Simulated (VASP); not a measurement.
**Tc with revTPSS + D3(BJ): from relaxation to properties**

Aim: relax Tc, then compute properties on the relaxed cell. The steps: relaxing cell and atoms (revTPSS + D3(BJ)), second relaxation, density, ELF and potential (revTPSS + D3(BJ)), band structure (revTPSS + D3(BJ)), density of states (revTPSS + D3(BJ)) and ionic relaxation at fixed cell (revTPSS + D3(BJ)), changed input. Left out of this account: 1 further run (core levels: core levels are not valid at this level). The start is a computed cell from the Materials Project.

Main program and level: VASP 6.6.1; revTPSS with D3(BJ); plane waves and PAW (Tc_pv).

## (1) Set-up

Before any relaxation, the start is as follows. The structure is hexagonal, space group P6_3/mmc (No. 194). The conventional cell has a = 2.739 Å, b = 2.739 Å, c = 8.770 Å, α = 90.00°, β = 90.00°, γ = 120.00°. Tc has 12 Tc at 2.70 to 2.74 Å nearest. Tc has 12 Tc at 2.70 to 2.74 Å nearest.

Structure file:

```xyz
4
Lattice="2.7394 0.0000 0.0000 -1.3697 2.3724 0.0000 0.0000 0.0000 8.7697" Properties=species:S:1:pos:R:3 pbc="T T T"
Tc    1.3697    0.7908    6.5773
Tc    0.0000    0.0000    4.3848
Tc    0.0000    1.5816    2.1924
Tc    0.0000    0.0000    0.0000
```

## (2) Relaxing cell and atoms (revTPSS + D3(BJ))

Properties are meant for the cell that this level of theory prefers, so cell and atoms are relaxed first (ISIF = 3) until forces and stress are small; EDIFFG sets the threshold. A dispersion term adds the long-range attraction that semilocal functionals lack. D3 with Becke-Johnson damping keeps a finite attraction at short range.

Contents of INCAR:

```
SYSTEM = Tc
PREC = Accurate
ENCUT = 400
EDIFF = 1E-06
NELM = 100
ISMEAR = 1
SIGMA = 0.2
LREAL = .FALSE.
ALGO = Normal
METAGGA = RTPSS
IVDW = 12
VDW_S6 = 1
VDW_S8 = 1.4023
VDW_A1 = 0.4426
VDW_A2 = 4.4723
LASPH = .TRUE.
NBANDS = 32
LORBIT = 11
LWAVE = .FALSE.
LCHARG = .FALSE.
KPAR = 2
IBRION = 2
NSW = 60
ISIF = 3
EDIFFG = -0.01
```

Contents of POSCAR:

```
Tc
1.0
    2.7393552909      0.0000000000      0.0000000000
   -1.3696776454      2.3723512719      0.0000000000
    0.0000000000      0.0000000000      8.7696844400
Tc
4
Direct
    0.6666666667      0.3333333333      0.7500000000
    0.0000000000      0.0000000000      0.5000000000
    0.3333333333      0.6666666667      0.2500000000
    0.0000000000      0.0000000000      0.0000000000
```

Contents of KPOINTS:

```
Automatic mesh
0
Gamma
9 9 3
0 0 0
```

The projector-augmented-wave data sets are Tc_pv (PBE family, release 64).

Command:

```console
$ mpirun -np 2 vasp_std
```

Output:

```text
[banner, memory and clock lines left out]
running    2 mpi-ranks, on    1 nodes
 distrk:  each k-point on    1 cores,    2 groups
 distr:  one band on    1 cores,    1 groups

 POSCAR found type information on POSCAR Tc
 POSCAR found :  1 types and       4 ions
|                                                                             |
|               ----> ADVICE to this user running VASP <----                  |
|                                                                             |
|     You enforced a specific xc type in the INCAR file but a different       |
|     [... a line on the potential file left out ...]
|     I HOPE YOU KNOW WHAT YOU ARE DOING!                                     |
|                                                                             |

 LDA part: xc-table for (None), standard interpolation
 POSCAR, INCAR and KPOINTS ok, starting setup
 FFT: planning ... GRIDC
 FFT: planning ... GRID_SOFT
 FFT: planning ... GRID
 WAVECAR not read
 entering main loop
       N       E                     dE             d eps       ncg     rms          rms(c)
DAV:   1     0.933110424792E+03    0.93311E+03   -0.37140E+04  1664   0.208E+03
DAV:   2     0.154908138776E+03   -0.77820E+03   -0.76022E+03  1840   0.629E+02
DAV:   3     0.110309634365E+03   -0.44599E+02   -0.43625E+02  2120   0.174E+02
DAV:   4     0.108988077244E+03   -0.13216E+01   -0.12620E+01  1992   0.333E+01
DAV:   5     0.108908609696E+03   -0.79468E-01   -0.79303E-01  2248   0.537E+00    0.315E+01
DAV:   6     0.831622040810E+01   -0.10059E+03   -0.15585E+02  1536   0.107E+02    0.158E+01
DAV:   7     0.905583841397E+01    0.73962E+00   -0.13401E+01  1824   0.229E+01    0.766E+00
DAV:   8     0.913440733680E+01    0.78569E-01   -0.26624E+00  1960   0.127E+01    0.331E+00
DAV:   9     0.926636587211E+01    0.13196E+00   -0.73684E-01  1920   0.661E+00    0.718E-01
DAV:  10     0.925350756296E+01   -0.12858E-01   -0.24732E-02  1624   0.140E+00    0.379E-01
DAV:  11     0.925365914675E+01    0.15158E-03   -0.40248E-03  1968   0.392E-01    0.138E-01
DAV:  12     0.925367808995E+01    0.18943E-04   -0.51541E-04  2016   0.214E-01    0.282E-02
DAV:  13     0.925370015743E+01    0.22067E-04   -0.24696E-05  1640   0.378E-02    0.142E-02
DAV:  14     0.925370450510E+01    0.43477E-05   -0.14944E-05  1912   0.288E-02    0.610E-03
DAV:  15     0.925370534903E+01    0.84393E-06   -0.79947E-07   800   0.980E-03
   1 F= 0.60346991E+01 E0= 0.60363088E+01  d E =0.603470E+01
 curvature:   0.00 expect dE= 0.000E+00 dE for cont linesearch  0.000E+00
 trial: gam= 0.00000 g(F)=  0.800E-47 g(S)=  0.869E+00 ort = 0.000E+00 (trialstep = 0.100E+01)
 search vector abs. value=  0.869E+00
 bond charge predicted
       N       E                     dE             d eps       ncg     rms          rms(c)
DAV:   1    -0.473977329476E+01   -0.13993E+02   -0.54690E+02  1568   0.200E+02    0.603E+01
DAV:   2     0.102544215495E+02    0.14994E+02   -0.37291E+01  1568   0.538E+01    0.104E+01
DAV:   3     0.115583483656E+02    0.13039E+01   -0.81126E+00  1680   0.206E+01    0.927E+00
DAV:   4     0.111450907083E+02   -0.41326E+00   -0.55538E-01  1928   0.554E+00    0.168E+00
DAV:   5     0.111551676188E+02    0.10077E-01   -0.34008E-01  1840   0.519E+00    0.974E-01
DAV:   6     0.111522742664E+02   -0.28934E-02   -0.10821E-01  1888   0.287E+00    0.224E-01
DAV:   7     0.111517120090E+02   -0.56226E-03   -0.38140E-03  1560   0.550E-01    0.159E-01
DAV:   8     0.111517163163E+02    0.43073E-05   -0.71741E-04  1744   0.218E-01    0.847E-02
DAV:   9     0.111516363495E+02   -0.79967E-04   -0.62382E-05  1640   0.632E-02    0.142E-02
DAV:  10     0.111516424640E+02    0.61146E-05   -0.57682E-06  1464   0.181E-02    0.499E-03
DAV:  11     0.111516436710E+02    0.12070E-05   -0.22501E-07   768   0.429E-03    0.856E-04
DAV:  12     0.111516432296E+02   -0.44143E-06   -0.34027E-08   768   0.154E-03
   2 F= 0.72646387E+01 E0= 0.72615041E+01  d E =0.122994E+01
[...]
3 F= 0.59284292E+01 E0= 0.59289721E+01  d E =-.106270E+00
[...]
4 F= 0.59280464E+01 E0= 0.59285216E+01  d E =-.106653E+00
[...]
5 F= 0.59280447E+01 E0= 0.59284929E+01  d E =-.106654E+00
[...]
6 F= 0.59276596E+01 E0= 0.59274542E+01  d E =-.385118E-03
[...]
7 F= 0.59274338E+01 E0= 0.59274621E+01  d E =-.610915E-03
[...]
8 F= 0.59275092E+01 E0= 0.59275886E+01  d E =0.754258E-04
 trial-energy change:    0.000075  1 .order    0.000069   -0.000096    0.000235
 step:   0.2109(harm=  0.2286)  dis= 0.00000  next Energy=     5.927421 (dE=-0.128E-04)
 bond charge predicted
       N       E                     dE             d eps       ncg     rms          rms(c)
DAV:   1     0.929095055192E+01    0.33713E-02   -0.26736E-02  1648   0.149E+00    0.329E-01
DAV:   2     0.929173180358E+01    0.78125E-03   -0.21343E-03  1632   0.361E-01    0.595E-02
DAV:   3     0.929175867878E+01    0.26875E-04   -0.35788E-04  1720   0.125E-01    0.435E-02
DAV:   4     0.929171369427E+01   -0.44985E-04   -0.37470E-05  1728   0.496E-02    0.191E-02
DAV:   5     0.929171526409E+01    0.15698E-05   -0.24379E-05  1736   0.446E-02    0.859E-03
DAV:   6     0.929171457474E+01   -0.68935E-06   -0.46084E-06  1384   0.174E-02
   9 F= 0.59274222E+01 E0= 0.59274639E+01  d E =-.115705E-04
 curvature:  -0.11 expect dE=-0.143E-07 dE for cont linesearch -0.143E-07
 trial: gam=-0.03083 g(F)=  0.421E-48 g(S)=  0.125E-06 ort = 0.392E-05 (trialstep = 0.670E+00)
 search vector abs. value=  0.347E-09
 reached required accuracy - stopping structural energy minimisation
```

Run time: 10 min. Hardware: 2 MPI ranks of AMD EPYC 7R43, shared host; peak memory 0.28 GiB.

The logs omit lines about the potential files and the build; timing stands in the text.

OUTCAR, selected parts (step 2):

```text
ion  position               nearest neighbor table
   1  0.667  0.333  0.750-   2 2.70   4 2.70   2 2.70   4 2.70   2 2.70   4 2.70
   2  0.000  0.000  0.500-   1 2.70   3 2.70   3 2.70   1 2.70   1 2.70   3 2.70
   3  0.333  0.667  0.250-   2 2.70   4 2.70   2 2.70   4 2.70   2 2.70   4 2.70
   4  0.000  0.000  0.000-   1 2.70   3 2.70   3 2.70   1 2.70   1 2.70   3 2.70

  LATTYP: Found a hexagonal cell.
 ALAT       =     2.7393552909
 C/A-ratio  =     3.2013680259

 Subroutine GETGRP returns: Found 24 space group operations
 (whereof 12 operations were pure point group operations)

The static configuration has the point symmetry D_3d.
 The point group associated with its full space group is D_6h.

 Found     24 irreducible k-points:

   k-points           NKPTS =     24   k-points in BZ     NKDIM =     24   number of bands    NBANDS=     32

   dimension x,y,z NGX =    18 NGY =   18 NGZ =   60
   dimension x,y,z NGXF=    36 NGYF=   36 NGZF=  120

   ENCUT  =  400.0 eV  29.40 Ry    5.42 a.u.   4.47  4.47 14.30*2*pi/ulx,y,z

   NELECT =      52.0000    total number of electrons

 k-points in reciprocal lattice and weights: Automatic mesh
   0.00000000  0.00000000  0.00000000       0.004
   0.11111111  0.00000000  0.00000000       0.025
   0.22222222  0.00000000  0.00000000       0.025
   0.33333333  0.00000000  0.00000000       0.025
   0.44444444  0.00000000  0.00000000       0.025
   0.11111111  0.11111111  0.00000000       0.025
   0.22222222  0.11111111  0.00000000       0.049
   0.33333333  0.11111111  0.00000000       0.049
   0.44444444  0.11111111  0.00000000       0.025
[...]
0.33333333  0.22222222  0.33333333       0.099
   0.33333333  0.33333333  0.33333333       0.016

 Edisp (eV)   -3.36007

 average (electrostatic) potential at core
       1 -67.5220       2 -67.4834       3 -67.5220       4 -67.4834

 E-fermi :  13.5937

 k-point     1 :       0.0000    0.0000    0.0000
  band No.  band energies     occupation
    ...
     23      11.9602      2.00000
     24      12.1718      2.00000
     25      12.1718      2.00000
     26      12.2651      2.00000
     27      12.2651      2.00000
     28      13.7856     -0.04073
     29      13.7856     -0.04073
     30      14.5608     -0.00000
     31      14.5608     -0.00000
     32      15.2792     -0.00000

 k-point     2 :       0.1111    0.0000    0.0000
  band No.  band energies     occupation
    ...
     25      12.5745      2.00000
     26      12.6022      2.00000
     27      12.6362      2.00000
     28      13.0003      2.00022
     29      13.3483      2.07091
     30      13.9408     -0.03409
     31      14.7856     -0.00000
     32      15.2997     -0.00000

 k-point     3 :       0.2222    0.0000    0.0000
  band No.  band energies     occupation
    ...
     25      12.7271      2.00000
     26      13.0827      2.00180
     27      13.0912      2.00219
     28      13.5404      1.43397
     29      13.6253      0.73648
     30      13.7514      0.02591
     31      15.0228     -0.00000
     32      15.4489     -0.00000

 Edisp (eV)   -3.36429

  Total       0.00175     0.00175     0.00206     0.00000    -0.00000     0.00000
  in kB       0.05126     0.05126     0.06057     0.00000    -0.00000     0.00000
  external pressure =        0.05 kB  Pullay stress =        0.00 kB

  energy-cutoff  :      400.00
  volume of cell :       54.63
      direct lattice vectors                 reciprocal lattice vectors
     2.706318709 -0.000000000  0.000000000     0.369505630  0.213334175  0.000000000
    -1.353159354  2.343740752 -0.000000000     0.000000000  0.426668350  0.000000000
     0.000000000 -0.000000000  8.611983644    -0.000000000  0.000000000  0.116117267

 POSITION                                       TOTAL-FORCE (eV/Angst)
 -----------------------------------------------------------------------------------
      1.35316      0.78125      6.45899         0.000000      0.000000      0.000000
      0.00000     -0.00000      4.30599         0.000000     -0.000000     -0.000000
     -0.00000      1.56249      2.15300        -0.000000     -0.000000     -0.000000
     -0.00000      0.00000      0.00000         0.000000      0.000000     -0.000000
 -----------------------------------------------------------------------------------
    total drift:                                0.000000     -0.000000      0.000000

  FREE ENERGIE OF THE ION-ELECTRON SYSTEM (eV)
  ---------------------------------------------------
  free  energy   TOTEN  =         5.9274222169 eV

  energy  without entropy=        5.9275471241  energy(sigma->0) =        5.92746385

 reached required accuracy - stopping structural energy minimisation

 total charge
# of ion       s       p       d       tot
------------------------------------------
    1        0.504   6.527   5.142  12.173
    2        0.499   6.525   5.174  12.198
    3        0.504   6.527   5.142  12.173
    4        0.499   6.525   5.174  12.198
--------------------------------------------------
tot          2.005  26.104  20.633  48.742

[... 3 further parts left out ...]
```

CONTCAR:

```
Tc
   1.00000000000000
     2.7063187086917693   -0.0000000000006999    0.0000000000000000
    -1.3531593542970939    2.3437407524541976   -0.0000000000000000
     0.0000000000000000   -0.0000000000000000    8.6119836440444502
  Tc
     4
Direct
     0.6666666667000030    0.3333333332999970    0.7500000000000000
     0.0000000000000000    0.0000000000000000    0.5000000000000000
     0.3333333332999970    0.6666666667000030    0.2500000000000000
     0.0000000000000000    0.0000000000000000    0.0000000000000000
```

The k-mesh is coarse for a metal. The PAW data sets were made with PBE, which is usual practice but a small mismatch for other functionals. Dispersion corrections of this kind ignore metallic screening and tend to overbind metals. The run keeps the 24 symmetry operations of its start, so it cannot find a distortion of lower symmetry.

Step by step:

```tsv
step	energy less that of the first step (eV)	largest force (eV/Å)	pressure (GPa)	volume (Å³)
1	0.0000	0.0000	-13.72	56.99
2	1.2299	0.0000	68.25	47.50
3	-0.1063	0.0000	-0.85	54.75
4	-0.1067	0.0000	-0.09	54.64
5	-0.1067	0.0000	0.21	54.59
6	-0.1070	0.0000	0.15	54.61
7	-0.1073	0.0000	0.17	54.60
8	-0.1072	0.0000	-0.42	54.69
9	-0.1073	0.0000	0.01	54.63
```

```tsv
conventional cell, symmetrised	before	after	change
a (Å)	2.739	2.706	-1.2 %
b (Å)	2.739	2.706	-1.2 %
c (Å)	8.770	8.612	-1.8 %
volume (Å³/atom)	14.25	13.66	-4.2 %
```

The relaxed structure:

```xyz
4
Lattice="2.7063 0.0000 0.0000 -1.3532 2.3437 0.0000 0.0000 0.0000 8.6120" Properties=species:S:1:pos:R:3 pbc="T T T"
Tc    1.3532    0.7812    6.4590
Tc    0.0000    0.0000    4.3060
Tc    0.0000    1.5625    2.1530
Tc    0.0000    0.0000    0.0000
```

This step gave:

| Item | Value |
| --- | --- |
| electrons | 52 |
| bands | 32 |
| irreducible k-points | 24 |
| symmetry operations | 24 |
| free energy (TOTEN) | 5.927 eV |
| Fermi energy | 13.59 eV |
| pressure | 0.005436 GPa |
| metallic | yes |
| SCF cycles over all ionic steps | 78 |

It ends with forces that vanish by symmetry and a pressure of 0.01 GPa.

## (3) Second relaxation

A relaxation keeps the plane waves of the cell it began with, so it is repeated from the new cell, on a basis made for it.

INCAR is that of step 2.

Contents of POSCAR:

```
Tc
1.0
    2.7063187087      0.0000000000      0.0000000000
   -1.3531593543      2.3437407525      0.0000000000
    0.0000000000      0.0000000000      8.6119836440
Tc
4
Direct
    0.6666666667      0.3333333333      0.7500000000
    0.0000000000      0.0000000000      0.5000000000
    0.3333333333      0.6666666667      0.2500000000
    0.0000000000      0.0000000000      0.0000000000
```

KPOINTS is that of step 2.

Command:

```console
$ mpirun -np 2 vasp_std
```

Output:

```text
[banner, memory and clock lines left out]
running    2 mpi-ranks, on    1 nodes
 distrk:  each k-point on    1 cores,    2 groups
 distr:  one band on    1 cores,    1 groups

 POSCAR found type information on POSCAR Tc
 POSCAR found :  1 types and       4 ions
 [... a notice as in an earlier step ...]

 LDA part: xc-table for (None), standard interpolation
 POSCAR, INCAR and KPOINTS ok, starting setup
 FFT: planning ... GRIDC
 FFT: planning ... GRID_SOFT
 FFT: planning ... GRID
 WAVECAR not read
 entering main loop
       N       E                     dE             d eps       ncg     rms          rms(c)
DAV:   1     0.928685896879E+03    0.92869E+03   -0.37185E+04  1672   0.207E+03
DAV:   2     0.157889734052E+03   -0.77080E+03   -0.75264E+03  1808   0.620E+02
DAV:   3     0.114987803860E+03   -0.42902E+02   -0.41953E+02  2112   0.172E+02
DAV:   4     0.113862933438E+03   -0.11249E+01   -0.11094E+01  1856   0.308E+01
DAV:   5     0.113816388821E+03   -0.46545E-01   -0.44931E-01  2240   0.485E+00    0.328E+01
DAV:   6     0.829935992812E+01   -0.10552E+03   -0.16002E+02  1536   0.110E+02    0.184E+01
DAV:   7     0.895323778020E+01    0.65388E+00   -0.15835E+01  1784   0.261E+01    0.103E+01
DAV:   8     0.920713286480E+01    0.25390E+00   -0.32112E+00  1920   0.143E+01    0.321E+00
DAV:   9     0.932316798455E+01    0.11604E+00   -0.67806E-01  1912   0.681E+00    0.686E-01
DAV:  10     0.931032241385E+01   -0.12846E-01   -0.25252E-02  1544   0.136E+00    0.449E-01
DAV:  11     0.931057014251E+01    0.24773E-03   -0.38063E-03  1968   0.418E-01    0.158E-01
DAV:  12     0.931059014120E+01    0.19999E-04   -0.60458E-04  1864   0.234E-01    0.261E-02
DAV:  13     0.931060417823E+01    0.14037E-04   -0.17892E-05  1656   0.331E-02    0.158E-02
DAV:  14     0.931060905191E+01    0.48737E-05   -0.10398E-05  1768   0.233E-02    0.337E-03
DAV:  15     0.931060969518E+01    0.64327E-06   -0.30629E-07   848   0.595E-03
   1 F= 0.59463173E+01 E0= 0.59463634E+01  d E =0.594632E+01
 curvature:   0.00 expect dE= 0.000E+00 dE for cont linesearch  0.000E+00
 trial: gam= 0.00000 g(F)=  0.611E-48 g(S)=  0.233E-05 ort = 0.000E+00 (trialstep = 0.100E+01)
 search vector abs. value=  0.233E-05
 reached required accuracy - stopping structural energy minimisation
```

The job ended after 93 s (2 MPI ranks; peak memory 0.27 GiB).

Parts of OUTCAR (step 3):

```text
  LATTYP: Found a hexagonal cell.
 ALAT       =     2.7063187087
 C/A-ratio  =     3.1821764437

 Found     24 irreducible k-points:

   dimension x,y,z NGX =    18 NGY =   18 NGZ =   56
   dimension x,y,z NGXF=    36 NGYF=   36 NGZF=  112

   ENCUT  =  400.0 eV  29.40 Ry    5.42 a.u.   4.41  4.41 14.04*2*pi/ulx,y,z

   NELECT =      52.0000    total number of electrons

 E-fermi :  13.5944

 k-point     1 :       0.0000    0.0000    0.0000
  band No.  band energies     occupation
    ...
     23      11.9609      2.00000
     24      12.1725      2.00000
     25      12.1725      2.00000
     26      12.2659      2.00000
     27      12.2659      2.00000
     28      13.7864     -0.04082
     29      13.7864     -0.04082
     30      14.5616     -0.00000
     31      14.5616     -0.00000
     32      15.2798     -0.00000

 k-point     2 :       0.1111    0.0000    0.0000
  band No.  band energies     occupation
    ...
     25      12.5753      2.00000
     26      12.6029      2.00000
     27      12.6370      2.00000
     28      13.0009      2.00022
     29      13.3490      2.07091
     30      13.9414     -0.03410
     31      14.7864     -0.00000
     32      15.3005     -0.00000

 Edisp (eV)   -3.36429

  Total       0.00935     0.00935     0.00428     0.00000     0.00000     0.00000
  in kB       0.27413     0.27413     0.12547     0.00000     0.00000     0.00000
  external pressure =        0.22 kB  Pullay stress =        0.00 kB

  energy-cutoff  :      400.00
  volume of cell :       54.63
      direct lattice vectors                 reciprocal lattice vectors
     2.706318709  0.000000000  0.000000000     0.369505630  0.213334175  0.000000000
    -1.353159354  2.343740753  0.000000000     0.000000000  0.426668350  0.000000000
     0.000000000  0.000000000  8.611983644     0.000000000  0.000000000  0.116117267

 POSITION                                       TOTAL-FORCE (eV/Angst)
 -----------------------------------------------------------------------------------
      1.35316      0.78125      6.45899         0.000000      0.000000      0.000000
      0.00000      0.00000      4.30599        -0.000000      0.000000      0.000000
     -0.00000      1.56249      2.15300        -0.000000     -0.000000     -0.000000
      0.00000      0.00000      0.00000         0.000000      0.000000      0.000000
 -----------------------------------------------------------------------------------
    total drift:                                0.000000     -0.000000      0.000000

  FREE ENERGIE OF THE ION-ELECTRON SYSTEM (eV)
  ---------------------------------------------------
  free  energy   TOTEN  =         5.9463173374 eV

  energy  without entropy=        5.9464554844  energy(sigma->0) =        5.94636339

 total charge
# of ion       s       p       d       tot
------------------------------------------
    1        0.504   6.527   5.142  12.173
    2        0.499   6.525   5.174  12.199
    3        0.504   6.527   5.142  12.173
    4        0.499   6.525   5.174  12.199
--------------------------------------------------
tot          2.005  26.104  20.633  48.743

[... 4 parts as in an earlier step ...]

[... 7 further parts left out ...]
```

Little changed from the start: no atom moved by 0.005 Å and no cell edge by 0.1 %.

Numbers from this step:

| Item | Value |
| --- | --- |
| free energy (TOTEN) | 5.946 eV |
| pressure | 0.02246 GPa |
| SCF cycles over all ionic steps | 15 |

It ends with forces that vanish by symmetry and a pressure of 0.02 GPa. The volume moved by under 0.01 %: the run met its threshold at the first step.

(Continued in part 2 of 3.)

[Lines on the potential files, build, host, timing and source positions are cut from VASP's logs without a mark.]

[Logs are printed without paths, hosts, clocks, repeated set-up lines and the standing remarks that a program may print on its own settings, such as how far it seeks lower states.]

[Hosts, paths, dates, database ids (printed as entryN), source tags and the programs' standing remarks are cut or masked in the printed files.]

[A measured line is paired with the nearest computed mode of its activity, which favours agreement.]

[In band tables of VASP the shares of atoms and orbitals are scaled to a sum of 1 inside the atoms' spheres.]
